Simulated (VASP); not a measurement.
# Zr(0001) in VASP, part 2 of 4

How does Zr(0001) behave as a surface?

VASP 6.6.1; PBE; plane waves and PAW (Zr_sv).

So far. Step 2 (Potential and states of the slab): The vacuum level lies 4.20 eV above the Fermi level at the upper face; both faces agree, as the slab has next to no dipole.

**3. The slab in a field**

A field across the slab, with the atoms held, gives the electronic response: the dipole changes linearly with the field, and the energy has a linear term from the slab's own dipole and a quadratic one from its polarisability.

Contents of INCAR:

```
SYSTEM = Zr
PREC = Normal
ENCUT = 300
EDIFF = 1E-06
NELM = 120
ISMEAR = -1
SIGMA = 0.1
LREAL = .FALSE.
ALGO = Fast
GGA = PE
NBANDS = 44
LASPH = .TRUE.
LORBIT = 11
LWAVE = .FALSE.
LCHARG = .FALSE.
KPAR = 2
IDIPOL = 3
LDIPOL = .TRUE.
DIPOL = 0.5 0.5 0.5
EFIELD = -0.05
LVHAR = .TRUE.
```

Contents of POSCAR:

```
Zr
1.0
    3.2300000000      0.0000000000      0.0000000000
    1.6150000000      2.7972620542      0.0000000000
    0.0000000000      0.0000000000     30.8634750000
Zr
6
Direct
    0.6666666667      0.6666666667      0.2916068265
    0.0000000000      0.0000000000      0.3749640959
    0.6666666667      0.6666666667      0.4583213653
    0.0000000000      0.0000000000      0.5416786347
    0.6666666667      0.6666666667      0.6250359041
    0.0000000000      0.0000000000      0.7083931735
```

Contents of KPOINTS:

```
Automatic mesh
0
Gamma
18 18 1
0 0 0
```

Potentials, in the order of the species: Zr_sv (PBE family, release 64).

Run with:

```
$ mpirun -np 2 vasp_std
```

The log of the run:

```text
[banner, memory and clock lines left out]
running    2 mpi-ranks, on    1 nodes
 distrk:  each k-point on    1 cores,    2 groups
 distr:  one band on    1 cores,    1 groups

 POSCAR found type information on POSCAR Zr
 POSCAR found :  1 types and       6 ions
 LDA part: xc-table for (Slater+PW92), standard interpolation
 POSCAR, INCAR and KPOINTS ok, starting setup
 FFT: planning ... GRIDC
 FFT: planning ... GRID_SOFT
 FFT: planning ... GRID
 WAVECAR not read
 entering main loop
       N       E                     dE             d eps       ncg     rms          rms(c)
DAV:   1     0.483224785357E+03    0.48322E+03   -0.32127E+04  4440   0.102E+03
DAV:   2     0.736732212141E+01   -0.47586E+03   -0.46624E+03  3712   0.348E+02
DAV:   3    -0.456843909083E+02   -0.53052E+02   -0.52034E+02  5272   0.661E+01
DAV:   4    -0.528705532579E+02   -0.71862E+01   -0.71357E+01  5448   0.272E+01
DAV:   5    -0.537269569449E+02   -0.85640E+00   -0.85468E+00  4944   0.682E+00    0.243E+01
RMM:   6    -0.957815901062E+02   -0.42055E+02   -0.80952E+01  4616   0.210E+01    0.157E+01
RMM:   7    -0.154909819757E+03   -0.59128E+02   -0.91172E+01  4775   0.203E+01    0.207E+01
RMM:   8    -0.725214663988E+02    0.82388E+02   -0.30557E+01  4793   0.129E+01    0.137E+01
RMM:   9    -0.560870558086E+02    0.16434E+02   -0.73086E+00  4437   0.663E+00    0.114E+01
RMM:  10    -0.600326979462E+02   -0.39456E+01   -0.40151E+00  5070   0.297E+00    0.138E+01
RMM:  11    -0.546812921166E+02    0.53514E+01   -0.27571E+00  4744   0.373E+00    0.852E+00
RMM:  12    -0.519556518337E+02    0.27256E+01   -0.15463E+00  4759   0.262E+00    0.746E+00
RMM:  13    -0.497107683031E+02    0.22449E+01   -0.16089E+00  4800   0.237E+00    0.377E+00
RMM:  14    -0.512518508054E+02   -0.15411E+01   -0.11535E+00  4752   0.268E+00    0.585E+00
RMM:  15    -0.506178493025E+02    0.63400E+00   -0.22099E-01  4867   0.969E-01    0.499E+00
RMM:  16    -0.495947627824E+02    0.10231E+01   -0.92949E-01  4824   0.172E+00    0.264E+00
RMM:  17    -0.494848145449E+02    0.10995E+00   -0.14831E-01  4926   0.918E-01    0.209E+00
RMM:  18    -0.493207396816E+02    0.16407E+00   -0.24425E-01  4864   0.103E+00    0.618E-01
RMM:  19    -0.493163971138E+02    0.43426E-02   -0.81293E-02  5632   0.552E-01    0.356E-01
RMM:  20    -0.493232398612E+02   -0.68427E-02   -0.30089E-02  5736   0.338E-01    0.376E-01
RMM:  21    -0.493200611002E+02    0.31788E-02   -0.28806E-02  5824   0.263E-01    0.130E-01
RMM:  22    -0.493206816083E+02   -0.62051E-03   -0.91023E-03  5896   0.206E-01    0.795E-02
RMM:  23    -0.493214051648E+02   -0.72356E-03   -0.84414E-03  5875   0.145E-01    0.385E-02
WARNING in EDDRMM: call to ZHEGV failed, returncode =   6  3     21
WARNING in EDDRMM: call to ZHEGV failed, returncode =   6  3     17
RMM:  24    -0.493218221032E+02   -0.41694E-03   -0.41476E-03  6064   0.109E-01    0.334E-02
WARNING in EDDRMM: call to ZHEGV failed, returncode =   8  4     12
RMM:  25    -0.493222380747E+02   -0.41597E-03   -0.36268E-03  5735   0.814E-02    0.291E-02
RMM:  26    -0.493225221252E+02   -0.28405E-03   -0.25991E-03  5597   0.639E-02    0.217E-02
WARNING in EDDRMM: call to ZHEGV failed, returncode =   8  4     17
RMM:  27    -0.493227762467E+02   -0.25412E-03   -0.23355E-03  5544   0.519E-02    0.125E-02
WARNING in EDDRMM: call to ZHEGV failed, returncode =   6  3     25
RMM:  28    -0.493229908767E+02   -0.21463E-03   -0.19677E-03  5432   0.415E-02    0.847E-03
WARNING in EDDRMM: call to ZHEGV failed, returncode =   8  4      7
RMM:  29    -0.493231939178E+02   -0.20304E-03   -0.18715E-03  5381   0.340E-02    0.466E-03
WARNING in EDDRMM: call to ZHEGV failed, returncode =   8  4     39
WARNING in EDDRMM: call to ZHEGV failed, returncode =   6  3      8
WARNING in EDDRMM: call to ZHEGV failed, returncode =   6  3     18
WARNING in EDDRMM: call to ZHEGV failed, returncode =   8  4     19
RMM:  30    -0.493233713618E+02   -0.17744E-03   -0.17036E-03  5153   0.269E-02    0.442E-03
WARNING in EDDRMM: call to ZHEGV failed, returncode =   6  3     23
RMM:  31    -0.493235467295E+02   -0.17537E-03   -0.17016E-03  4804   0.218E-02    0.555E-03
RMM:  32    -0.493237111642E+02   -0.16443E-03   -0.15808E-03  4648   0.180E-02    0.648E-03
WARNING in EDDRMM: call to ZHEGV failed, returncode =   6  3     25
RMM:  33    -0.493238720577E+02   -0.16089E-03   -0.15689E-03  4133   0.152E-02    0.749E-03
RMM:  34    -0.493240193301E+02   -0.14727E-03   -0.14482E-03  4047   0.130E-02    0.812E-03
RMM:  35    -0.493241648221E+02   -0.14549E-03   -0.14313E-03  3367   0.108E-02    0.959E-03
RMM:  36    -0.493242978129E+02   -0.13299E-03   -0.13185E-03  3501   0.971E-03    0.104E-02
WARNING in EDDRMM: call to ZHEGV failed, returncode =   8  4     41
RMM:  37    -0.493244285017E+02   -0.13069E-03   -0.12878E-03  2974   0.835E-03    0.118E-02
RMM:  38    -0.493245481350E+02   -0.11963E-03   -0.11820E-03  2870   0.755E-03    0.130E-02
RMM:  39    -0.493246648626E+02   -0.11673E-03   -0.11447E-03  2779   0.689E-03    0.143E-02
WARNING in EDDRMM: call to ZHEGV failed, returncode =   6  3     12
RMM:  40    -0.493247708484E+02   -0.10599E-03   -0.10452E-03  2667   0.640E-03    0.151E-02
RMM:  41    -0.493248722938E+02   -0.10145E-03   -0.10012E-03  2266   0.576E-03    0.164E-02
RMM:  42    -0.493249640627E+02   -0.91769E-04   -0.91060E-04  2002   0.531E-03    0.175E-02
RMM:  43    -0.493250504437E+02   -0.86381E-04   -0.86407E-04  1952   0.500E-03    0.184E-02
WARNING in EDDRMM: call to ZHEGV failed, returncode =   8  4     30
RMM:  44    -0.493251288943E+02   -0.78451E-04   -0.78487E-04  1814   0.474E-03    0.193E-02
RMM:  45    -0.493252029113E+02   -0.74017E-04   -0.74047E-04  1831   0.458E-03    0.201E-02
RMM:  46    -0.493252699094E+02   -0.66998E-04   -0.67227E-04  1752   0.440E-03    0.209E-02
WARNING in EDDRMM: call to ZHEGV failed, returncode =   8  4     35
WARNING in EDDRMM: call to ZHEGV failed, returncode =   6  3     30
RMM:  47    -0.493253337541E+02   -0.63845E-04   -0.63156E-04  1643   0.427E-03    0.218E-02
RMM:  48    -0.493253909564E+02   -0.57202E-04   -0.57360E-04  1584   0.414E-03    0.225E-02
RMM:  49    -0.493254442172E+02   -0.53261E-04   -0.53635E-04  1586   0.406E-03    0.231E-02
WARNING in EDDRMM: call to ZHEGV failed, returncode =   8  4     43
WARNING in EDDRMM: call to ZHEGV failed, returncode =   6  3     29
RMM:  50    -0.493254929766E+02   -0.48759E-04   -0.48789E-04  1558   0.398E-03    0.238E-02
RMM:  51    -0.493255380888E+02   -0.45112E-04   -0.45502E-04  1538   0.382E-03    0.242E-02
RMM:  52    -0.493255792664E+02   -0.41178E-04   -0.41389E-04  1356   0.368E-03    0.247E-02
RMM:  53    -0.493256177161E+02   -0.38450E-04   -0.38556E-04  1405   0.363E-03    0.252E-02
RMM:  54    -0.493256527647E+02   -0.35049E-04   -0.35159E-04  1370   0.354E-03    0.256E-02
RMM:  55    -0.493256853375E+02   -0.32573E-04   -0.32691E-04  1286   0.340E-03    0.261E-02
WARNING in EDDRMM: call to ZHEGV failed, returncode =   8  4     33
RMM:  56    -0.493257152997E+02   -0.29962E-04   -0.29869E-04  1302   0.341E-03    0.265E-02
RMM:  57    -0.493257429994E+02   -0.27700E-04   -0.27766E-04  1230   0.330E-03    0.268E-02
RMM:  58    -0.493257682987E+02   -0.25299E-04   -0.25388E-04  1212   0.320E-03    0.272E-02
RMM:  59    -0.493257917876E+02   -0.23489E-04   -0.23601E-04  1196   0.315E-03    0.275E-02
RMM:  60    -0.493258133233E+02   -0.21536E-04   -0.21619E-04  1178   0.306E-03    0.278E-02
WARNING in EDDRMM: call to ZHEGV failed, returncode =   8  4     42
WARNING in EDDRMM: call to ZHEGV failed, returncode =   6  3     44
RMM:  61    -0.493258342580E+02   -0.20935E-04   -0.20094E-04  1184   0.301E-03    0.282E-02
RMM:  62    -0.493258525081E+02   -0.18250E-04   -0.18418E-04  1126   0.296E-03    0.285E-02
WARNING in EDDRMM: call to ZHEGV failed, returncode =   8  4     44
RMM:  63    -0.493258695208E+02   -0.17013E-04   -0.17112E-04  1074   0.290E-03    0.287E-02
RMM:  64    -0.493258849783E+02   -0.15457E-04   -0.15715E-04  1120   0.288E-03    0.289E-02
WARNING in EDDRMM: call to ZHEGV failed, returncode =   6  3     35
WARNING in EDDRMM: call to ZHEGV failed, returncode =   6  3     34
RMM:  65    -0.493258994518E+02   -0.14474E-04   -0.14612E-04  1071   0.279E-03    0.291E-02
WARNING in EDDRMM: call to ZHEGV failed, returncode =   8  4     44
RMM:  66    -0.493259124592E+02   -0.13007E-04   -0.13420E-04  1066   0.275E-03    0.293E-02
RMM:  67    -0.493259247778E+02   -0.12319E-04   -0.12471E-04  1017   0.270E-03    0.295E-02
RMM:  68    -0.493259361650E+02   -0.11387E-04   -0.11481E-04  1040   0.266E-03    0.296E-02
WARNING in EDDRMM: call to ZHEGV failed, returncode =   8  4     38
RMM:  69    -0.493259462117E+02   -0.10047E-04   -0.10653E-04  1037   0.260E-03    0.298E-02
RMM:  70    -0.493259560231E+02   -0.98114E-05   -0.98280E-05   980   0.258E-03    0.299E-02
RMM:  71    -0.493259674557E+02   -0.11433E-04   -0.91895E-05  1194   0.260E-03    0.303E-02
RMM:  72    -0.493259749074E+02   -0.74517E-05   -0.84185E-05   933   0.242E-03    0.303E-02
RMM:  73    -0.493259807998E+02   -0.58924E-05   -0.78213E-05  1025   0.244E-03    0.302E-02
RMM:  74    -0.493259859714E+02   -0.51717E-05   -0.72129E-05  1252   0.255E-03    0.300E-02
RMM:  75    -0.493259933756E+02   -0.74041E-05   -0.67062E-05   868   0.233E-03    0.302E-02
WARNING in EDDRMM: call to ZHEGV failed, returncode =   8  4     43
RMM:  76    -0.493259854549E+02    0.79206E-05   -0.62579E-05  2581   0.421E-03    0.282E-02
RMM:  77    -0.493259869818E+02   -0.15269E-05   -0.57227E-05  1624   0.275E-03    0.276E-02
RMM:  78    -0.493259884764E+02   -0.14946E-05   -0.52473E-05  1494   0.267E-03    0.271E-02
WARNING in EDDRMM: call to ZHEGV failed, returncode =   6  3     41
RMM:  79    -0.493259928821E+02   -0.44057E-05   -0.49106E-05  1184   0.243E-03    0.271E-02
RMM:  80    -0.493259971812E+02   -0.42991E-05   -0.45046E-05  1157   0.238E-03    0.272E-02
RMM:  81    -0.493259962494E+02    0.93178E-06   -0.42715E-05  2010   0.299E-03    0.261E-02
RMM:  82    -0.493259999514E+02   -0.37020E-05   -0.38817E-05  1093   0.220E-03    0.262E-02
RMM:  83    -0.493260030466E+02   -0.30952E-05   -0.36580E-05  1094   0.215E-03    0.262E-02
RMM:  84    -0.493260083843E+02   -0.53376E-05   -0.33893E-05  1380   0.226E-03    0.266E-02
RMM:  85    -0.493260117500E+02   -0.33657E-05   -0.31907E-05  1677   0.242E-03    0.265E-02
RMM:  86    -0.493260127270E+02   -0.97705E-06   -0.29422E-05  1398   0.230E-03    0.261E-02
RMM:  87    -0.493260154645E+02   -0.27374E-05   -0.27661E-05   971   0.198E-03    0.262E-02
RMM:  88    -0.493260182093E+02   -0.27448E-05   -0.25487E-05   890   0.192E-03    0.262E-02
RMM:  89    -0.493260205959E+02   -0.23866E-05   -0.23968E-05   810   0.187E-03    0.263E-02
RMM:  90    -0.493260233600E+02   -0.27641E-05   -0.22286E-05   874   0.193E-03    0.264E-02
RMM:  91    -0.493260267981E+02   -0.34381E-05   -0.21729E-05  2061   0.333E-03    0.262E-02
RMM:  92    -0.493260279701E+02   -0.11721E-05   -0.19579E-05  1070   0.196E-03    0.262E-02
RMM:  93    -0.493260265039E+02    0.14663E-05   -0.18598E-05  1372   0.214E-03    0.257E-02
RMM:  94    -0.493260252960E+02    0.12079E-05   -0.17046E-05  1290   0.212E-03    0.252E-02
RMM:  95    -0.493260256001E+02   -0.30416E-06   -0.16343E-05  1153   0.198E-03    0.249E-02
RMM:  96    -0.493260252118E+02    0.38834E-06   -0.15057E-05  1350   0.215E-03    0.245E-02
RMM:  97    -0.493260258375E+02   -0.62568E-06   -0.14382E-05  1033   0.191E-03    0.244E-02
WARNING in EDDRMM: call to ZHEGV failed, returncode =   8  4     44
RMM:  98    -0.493260257477E+02    0.89802E-07   -0.13218E-05  1075   0.196E-03    0.242E-02
RMM:  99    -0.493260247534E+02    0.99425E-06   -0.12690E-05  1388   0.214E-03    0.238E-02
RMM: 100    -0.493260243824E+02    0.37107E-06   -0.11762E-05  1215   0.200E-03    0.236E-02
RMM: 101    -0.493260178134E+02    0.65690E-05   -0.12243E-05  2121   0.287E-03    0.221E-02
RMM: 102    -0.493260142779E+02    0.35355E-05   -0.11078E-05  1704   0.244E-03    0.212E-02
WARNING in EDDRMM: call to ZHEGV failed, returncode =   8  4     43
RMM: 103    -0.493260132536E+02    0.10242E-05   -0.10042E-05  1383   0.225E-03    0.208E-02
RMM: 104    -0.493260127493E+02    0.50436E-06   -0.93228E-06  1304   0.212E-03
   1 F= -.49326013E+02 E0= -.49177454E+02  d E =-.297117E+00
```

Wall time 5.8 min (2 MPI ranks of AMD EPYC 7R43, shared host); peak memory 0.46 GiB.

Parts of OUTCAR (step 3):

```text
 Found     37 irreducible k-points:

   k-points           NKPTS =     37   k-points in BZ     NKDIM =     37   number of bands    NBANDS=     44

   NELECT =      72.0000    total number of electrons

 dipolmoment           0.000000      0.000000     -0.046335 electrons x Angstroem

 E-fermi :   2.5124

 k-point     1 :       0.0000    0.0000    0.0000
  band No.  band energies     occupation
    ...
     28      -1.0461      2.00000
     29      -0.6101      2.00000
     30      -0.4716      2.00000
     31       2.3920      1.53860
     32       2.4815      1.15337
     33       2.7607      0.15421
     34       3.0309      0.01115
     35       3.2187      0.00171
     36       3.2873      0.00086
     37       3.2873      0.00086
    ...

 k-point     2 :       0.0556    0.0000    0.0000
  band No.  band energies     occupation
    ...
     28      -0.9629      2.00000
     29      -0.5248      2.00000
     30      -0.3895      2.00000
     31       2.3590      1.64516
     32       2.4596      1.25808
     33       2.6681      0.34831
     34       2.9135      0.03559
     35       3.1161      0.00477
     36       3.1475      0.00349
     37       3.2214      0.00167
    ...

  Total       -2.5505686     -2.5505686     -1.9880783      0.0000000      0.0000000      0.0000000
  in kB      -14.6543677    -14.6543677    -11.4225629      0.0000000      0.0000000      0.0000000
  external PRESSURE =     -13.5770995 kB  Pullay stress =       0.0000000 kB

 POSITION                                       TOTAL-FORCE (eV/Angst)
 -----------------------------------------------------------------------------------
      3.23000      1.86484      9.00000        -0.000000      0.000000      0.399747
      0.00000      0.00000     11.57269        -0.000000     -0.000000     -0.537385
      3.23000      1.86484     14.14539        -0.000000      0.000000     -0.011922
      0.00000      0.00000     16.71809        -0.000000      0.000000      0.004773
      3.23000      1.86484     19.29078        -0.000000     -0.000000      0.540348
      0.00000      0.00000     21.86348         0.000000      0.000000     -0.395561
 -----------------------------------------------------------------------------------
    total drift:                               -0.000001     -0.000000      0.006996

  FREE ENERGIE OF THE ION-ELECTRON SYSTEM (eV)
  ---------------------------------------------------
  free  energy   TOTEN  =       -49.3260127493 eV

  energy  without entropy=      -49.0288956577  energy(sigma->0) =      -49.17745420

 vacuum level on the upper side and lower side of the slab         6.975         6.403

 total charge
# of ion       s       p       d       tot
------------------------------------------
    1        2.232   5.926   1.611   9.770
    2        2.227   5.957   1.621   9.805
    3        2.230   5.954   1.636   9.819
    4        2.230   5.954   1.635   9.819
    5        2.227   5.957   1.620   9.804
    6        2.232   5.927   1.614   9.773
--------------------------------------------------
tot         13.378  35.675   9.738  58.790

[... 8 parts as in an earlier step ...]

[... 5 further parts left out ...]
```

This step gave:

* electronic cycles: 104
* free energy (TOTEN): -49.33 eV
* Fermi energy: 2.512 eV
* dipole moment: 0, 0, -0.04634 e·Å

The planar average of the electrostatic potential oscillates, so the rows of the table below give means over windows of 2.59 Å about each position, cut where the curve ends. Its maxima inside the range that stand out by 2 % of the span (Å: eV): 10.3: -0.0681, 12.9: -0.271, 15.4: -0.353, 18.0: -0.267, 20.6: -0.0683. Its minima: 9.0: -18.4, 11.6: -18.3, 14.1: -18.2, 16.8: -18.2, 19.3: -18.3, 21.8: -18.4.

Zero at the Fermi level. The planar average of the electrostatic potential by height; means over each step:

| height (Å) | planar average of the electrostatic potential (eV) |
| --- | --- |
| 1.29 | 3.95 |
| 3.88 | 4.06 |
| 6.47 | 3.45 |
| 9.06 | -8.99 |
| 11.65 | -8.87 |
| 14.24 | -8.93 |
| 16.84 | -8.92 |
| 19.42 | -8.85 |
| 22.02 | -8.89 |
| 24.60 | 3.72 |
| 27.20 | 4.30 |
| 29.78 | 4.41 |

Force by atom:

| atom | x (eV/Å) | y (eV/Å) | z (eV/Å) | size |
| --- | --- | --- | --- | --- |
| Zr1 | 0.000 | 0.000 | 0.400 | 0.400 |
| Zr2 | 0.000 | 0.000 | -0.537 | 0.537 |
| Zr3 | 0.000 | 0.000 | -0.012 | 0.012 |
| Zr4 | 0.000 | 0.000 | 0.005 | 0.005 |
| Zr5 | 0.000 | 0.000 | 0.540 | 0.540 |
| Zr6 | 0.000 | 0.000 | -0.396 | 0.396 |

VASP counts the dipole in electrons times Å, so a positive number points the physical dipole along −c. A positive EFIELD is likewise a physical field along −c.

Energy at zero smearing: -49.17745 eV.

(Continued in part 3 of 4.)

[Lines on the potential files, build, host, timing and source positions are cut from VASP's logs without a mark.]

[Logs are printed without paths, hosts, clocks, repeated set-up lines and the standing remarks that a program may print on its own settings, such as how far it seeks lower states.]

[Hosts, paths, dates, database ids (printed as entryN), source tags and the programs' standing remarks are cut or masked in the printed files.]

[In band tables of VASP the shares of atoms and orbitals are scaled to a sum of 1 inside the atoms' spheres.]

[Runs that stopped without an error message from VASP are left out.]
